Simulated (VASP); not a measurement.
# Nb in VASP: further runs

Runs on Nb. Level: PBE. Tasks: single point.

All numbers are computed with VASP 6.6.1; they aren't measurements. Logs are shortened: lines on timing, memory, paths and dates and some standing lists are left out, and cuts for length are marked.

## 1. The slab as given

The cell holds a slab with vacuum, 1 atom: a = 2.657 Å, b = 2.657 Å, c = 14.000 Å, α = 90.00°, β = 90.00°, γ = 90.00°.

The cell was built by a generator and needn't be a form met in nature.

## 2. Single point, PBE, collinear spin, typed start

INCAR reads:

```
SYSTEM = Nb
PREC = Accurate
ENCUT = 520
EDIFF = 1E-6
ISMEAR = -1
SIGMA = 0.1
LREAL = .FALSE.
LASPH = .TRUE.
NELM = 150
ALGO = Normal
ISIF = 2
LWAVE = .FALSE.
LCHARG = .FALSE.
ISPIN = 2
MAGMOM = 0.3
LORBIT = 11
LMAXMIX = 4
GGA = PE
NBANDS = 16
```

KPOINTS reads:

```
Automatic mesh
0
G
  11 11 1
  0 0 0
```

POSCAR reads:

```
Nb
1.0
    2.6565285600      0.0000000000      0.0000000000
    0.0000000000      2.6565285600      0.0000000000
    0.0000000000      0.0000000000     14.0000000000
Nb
1
Direct
    0.0000000000      0.0000000000      0.5000000000
```

Potentials or basis: VASP PAW PBE potentials, release 64 (Nb_sv).

On the command line:

```
> cat potpaw_PBE.64/Nb_sv/POTCAR > POTCAR
> mpirun -np 1 vasp_std > vasp.out
```

OUTCAR:

```text
SYSTEM = Nb
   PREC = Accurate
   ENCUT = 520
   EDIFF = 1E-6
   ISMEAR = -1
   LREAL = .FALSE.
   LASPH = .TRUE.
   NELM = 150
   ISIF = 2
   ISPIN = 2
   LORBIT = 11
   GGA = PE

 ion  position               nearest neighbor table
   1  0.000  0.000  0.500-

  LATTYP: Found a simple tetragonal cell.
 ALAT       =     2.6565285600
 C/A-ratio  =     5.2700355685

  Lattice vectors:

 A1 = (   2.6565285600,   0.0000000000,   0.0000000000)
 A2 = (   0.0000000000,   2.6565285600,   0.0000000000)
 A3 = (   0.0000000000,   0.0000000000,  14.0000000000)

Analysis of symmetry for initial positions (statically):
=====================================================================
 Subroutine PRICEL returns:
 Original cell was already a primitive cell.

 Routine SETGRP: Setting up the symmetry group for a
 simple tetragonal supercell.

 Subroutine GETGRP returns: Found 16 space group operations
 (whereof 16 operations were pure point group operations)
 out of a pool of 16 trial point group operations.

The static configuration has the point symmetry D_4h.

Analysis of symmetry for dynamics (positions and initial velocities):
=====================================================================
 Subroutine PRICEL returns:
 Original cell was already a primitive cell.

 Routine SETGRP: Setting up the symmetry group for a
 simple tetragonal supercell.

 Subroutine GETGRP returns: Found 16 space group operations
 (whereof 16 operations were pure point group operations)
 out of a pool of 16 trial point group operations.

The dynamic configuration has the point symmetry D_4h.

Analysis of structural, dynamic, and magnetic symmetry:
=====================================================================
 Subroutine PRICEL returns:
 Original cell was already a primitive cell.

 Routine SETGRP: Setting up the symmetry group for a
 simple tetragonal supercell.

 Subroutine GETGRP returns: Found 16 space group operations
 (whereof 16 operations were pure point group operations)
 out of a pool of 16 trial point group operations.

The overall configuration has the point symmetry D_4h.

 Subroutine INISYM returns: Found 16 space group operations
 (whereof 16 operations are pure point group operations),
 and found     1 'primitive' translations

[... 102 lines left out ...]
   EFERMI =   0.00;   METHOD = LEGACY
   ISMEAR =    -1;   SIGMA  =   0.10  broadening in eV -4-tet -1-fermi 0-gaus
   EFERMI_NEDOS =   21; number of points for ismear=-14 and -15
   IALGO  =     38    algorithm
   IMIX   =      4    mixing-type and parameters
     AMIX     =   0.40;   BMIX     =  1.00
     AMIX_MAG =   1.60;   BMIX_MAG =  1.00
  volume/ion in A,a.u.               =      98.80       666.74
  Fermi-wavevector in a.u.,A,eV,Ry     =   0.832665  1.573509  9.433340  0.693331
  Thomas-Fermi vector in A             =   1.945759
   LORBIT       =     11    0 simple, 1 ext, 2 COOP (PROOUT), +10 PAW based schemes
   GGA     = PE    functional components
   LHFCALC =     F    Hartree Fock is set to
   AEXX    =    0.0000 exact exchange contribution
   IVDW    =     0    specifies the selected vdW correction
   LEPSILON=     F    determine dielectric tensor
   LRPA    =     F    only Hartree local field effects (RPA)
 spin polarized calculation
  energy-cutoff  :      520.00
  volume of cell :       98.80
 maximum number of plane-waves:      2684
 NGX is ok and might be reduce to    20
   NGX =  9   NGY =  9   NGZ = 53

 number of electron      13.0000002 magnetization       0.0000494

 Free energy of the ion-electron system (eV)
  ---------------------------------------------------
  ext. energy  EPLUGINS =         0.00000000
  ---------------------------------------------------
  free energy    TOTEN  =        -7.75335313 eV

  energy without entropy =       -7.68632835  energy(sigma->0) =       -7.71984074

 E-fermi :  -1.6072     XC(G=0):  -3.6751

 val. band max:       -1.6093381299   @ k =   0.4545   0.3636   0.0000
 cond. band min:      -1.5757153538   @ k =   0.3636   0.3636   0.0000
 fundamental gap:      0.0336227761
 Fermi energy:        -1.6071554828

 spin component 1

 k-point     1 :       0.0000    0.0000    0.0000
  band No.  band energies     occupation
      1     -56.4977      1.00000
      2     -32.6260      1.00000
      3     -31.5965      1.00000
      4     -31.5965      1.00000
      5      -5.6858      1.00000
      6      -4.3120      1.00000
[... 375 lines left out ...]
      2     -33.0038      1.00000
      3     -33.0005      1.00000
      4     -32.2339      1.00000
      5      -5.2057      1.00000
      6      -2.1194      0.99407
[... 8 lines left out ...]
     15      11.5740      0.00000
     16      12.0106      0.00000
 Fermi energy:        -1.6071554828

 spin component 2

 k-point     1 :       0.0000    0.0000    0.0000
  band No.  band energies     occupation
      1     -56.4977      1.00000
      2     -32.6260      1.00000
      3     -31.5965      1.00000
      4     -31.5965      1.00000
      5      -5.6857      1.00000
      6      -4.3120      1.00000
[... 376 lines left out ...]
      3     -33.0004      1.00000
      4     -32.2339      1.00000
      5      -5.2056      1.00000
      6      -2.1193      0.99407
[... 8 lines left out ...]
     15      11.5795      0.00000
     16      12.0123      0.00000

------------------------ aborting loop because EDIFF is reached ----------------------------------------

  FORCE on cell =-STRESS in cart. coord.  units (eV):
  Direction    XX          YY          ZZ          XY          YZ          ZX
  --------------------------------------------------------------------------------------
  -------------------------------------------------------------------------------------
  Total       -1.8693174     -1.8693174     -0.0132115      0.0000000      0.0000000      0.0000000
  in kB      -30.3135365    -30.3135365     -0.2142424      0.0000000      0.0000000      0.0000000
  external PRESSURE =     -20.2804384 kB  Pullay stress =       0.0000000 kB

 VOLUME and BASIS-vectors are now :
 -----------------------------------------------------------------------------
  energy-cutoff  :      520.00
  volume of cell :       98.80
      direct lattice vectors                 reciprocal lattice vectors
     2.656528560  0.000000000  0.000000000     0.376431112  0.000000000  0.000000000
     0.000000000  2.656528560  0.000000000     0.000000000  0.376431112  0.000000000
     0.000000000  0.000000000 14.000000000     0.000000000  0.000000000  0.071428571

 POSITION                                       TOTAL-FORCE (eV/Angst)
 -----------------------------------------------------------------------------------
      0.00000      0.00000      7.00000         0.000000      0.000000      0.000000
 -----------------------------------------------------------------------------------
    total drift:                               -0.000000      0.000000      0.000000

  FREE ENERGIE OF THE ION-ELECTRON SYSTEM (eV)
  ---------------------------------------------------
  free  energy   TOTEN  =        -7.7533531297 eV

  energy  without entropy=       -7.6863283534  energy(sigma->0) =       -7.71984074

 total charge

# of ion       s       p       d       tot
------------------------------------------
    1        2.213   5.931   2.617  10.762

 magnetization (x)

# of ion       s       p       d       tot
------------------------------------------
    1       -0.000   0.000   0.000   0.000
```

OSZICAR:

```text
N       E                     dE             d eps       ncg     rms          rms(c)
DAV:   1     0.778523366714E+02    0.77852E+02   -0.66977E+03  1672   0.621E+02
DAV:   2    -0.355935159682E+00   -0.78208E+02   -0.72120E+02  1912   0.223E+02
DAV:   3    -0.799119534526E+01   -0.76353E+01   -0.74418E+01  2248   0.442E+01
[... 16 lines left out ...]
DAV:  20    -0.775333356901E+01   -0.26509E-04   -0.11869E-06  1536   0.397E-03    0.216E-03
DAV:  21    -0.775334395234E+01   -0.10383E-04   -0.70602E-07  1400   0.345E-03    0.120E-03
DAV:  22    -0.775335116476E+01   -0.72124E-05   -0.55062E-07  1248   0.291E-03    0.719E-04
DAV:  23    -0.775335237119E+01   -0.12064E-05   -0.14586E-07  1208   0.214E-03    0.293E-04
DAV:  24    -0.775335312972E+01   -0.75853E-06   -0.48568E-08  1184   0.130E-03
   1 F= -.77533531E+01 E0= -.77198407E+01  d E =-.670248E-01  mag=     0.0000
```

Wall time 57 s (1 thread of Intel Xeon Platinum 8488C (Sapphire Rapids), shared host); peak memory 0.24 GiB.

Results:

```yaml
Free_energy: -7.7534 eV
Band_gap_on_the_k_mesh: none (metal or under the smearing width)
Net_moment: 0.00 μB per cell
Valence_electrons_inside_the_program's_atomic_spheres: Nb 10.76
```

## 3. Single point, PBE, collinear spin, typed start

This run uses another cell than the first one, of 117.72 Å³/atom, 1.191 times its volume.

INCAR reads:

```
SYSTEM = Nb
PREC     = Accurate       ! precision mode
ENCUT    = 520            ! plane-wave cutoff, eV
EDIFF    = 1E-7           ! SCF threshold, eV
ISMEAR   = -1             ! smearing method
SIGMA    = 0.1            ! smearing width, eV
LREAL    = .False.        ! projectors in reciprocal space
LASPH    = .True.         ! aspherical terms in the spheres
NELM     = 150            ! most SCF steps
ALGO     = Normal         ! electronic algorithm
ISIF     = 2              ! what is computed and relaxed
LWAVE    = .False.        ! write WAVECAR
LCHARG   = .True.         ! write CHGCAR
ISPIN    = 2              ! spin polarisation
MAGMOM   = 0.3            ! initial moments
LORBIT   = 11             ! projections on sites
LMAXMIX  = 4              ! l up to which the mixer works
GGA      = PE             ! functional
LELF     = .True.         ! ELF
LVHAR    = .True.       
NBANDS   = 16             ! bands
```

KPOINTS reads:

```
regular mesh
0
Gamma
  11 11 1
  0 0 0
```

POSCAR reads:

```
Nb
1.0
    2.8997434400      0.0000000000      0.0000000000
    0.0000000000      2.8997434400      0.0000000000
    0.0000000000      0.0000000000     14.0000000000
Nb
1
Direct
    0.0000000000      0.0000000000      0.5000000000
```

Potentials or basis: VASP PAW PBE potentials, release 64 (Nb_sv).

On the command line:

```
> cat potpaw_PBE.64/Nb_sv/POTCAR > POTCAR
> mpirun -np 1 vasp_std > vasp.out
```

Run time: 84 s. Hardware: 1 thread of Intel Xeon Platinum 8488C (Sapphire Rapids), shared host; peak memory 0.3 GiB.

Results (log left out):

* Free energy: -7.1479 eV
* Band gap on the k mesh: none (metal or under the smearing width)
* Net moment: 0.00 μB per cell
* Valence electrons inside the program's atomic spheres: Nb 10.55

Levels at points of the mesh, in eV from the Fermi level:
Spin up:
```
           k point  band 5  band 6  band 7  band 8  band 9  band 10
(0.00, 0.00, 0.00)   -3.77   -1.92   -0.60    0.75    2.44     2.44
```
Spin down:
| k point | band 4 | band 5 | band 6 | band 7 | band 8 | band 9 | band 10 | band 11 |
| --- | --- | --- | --- | --- | --- | --- | --- | --- |
| (0.00, 0.00, 0.00) | -30.61 | -3.77 | -1.92 | -0.60 | 0.75 | 2.44 | 2.44 | 3.97 |
